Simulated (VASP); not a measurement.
Consider the following.

```
Ca
1.0
    0.00000     2.85173     2.79566
    2.80175     0.00000     2.79566
    2.80175     2.85173     0.00000
Ca
1
Direct
  0.00000   0.00000   0.00000
```

Calculation: PBE GGA, VASP's PBE PAW potentials (set 64) (plane waves; VASP 6.6.1). Settings: 400 eV cut-off, 10×10×10 Γ-centred mesh, first-order Methfessel-Paxton smearing of 0.10 eV, potentials Ca_sv.

### Question
What does the run give for the energy per atom (σ→0), band gap (on the k-mesh) with the smallest direct gap where there is one?

### Answer

```yaml
band gap (on the k-mesh): none (metal, semimetal or under 0.01 eV)
energy per atom (σ→0): -1.925 eV/atom
```

Total energies compare only between runs with the same potentials, cut-off and functional.

The compound is Ca in the fcc structure. The cell was not relaxed at this level, and the lattice is slightly strained from cubic to orthorhombic (Fmmm).
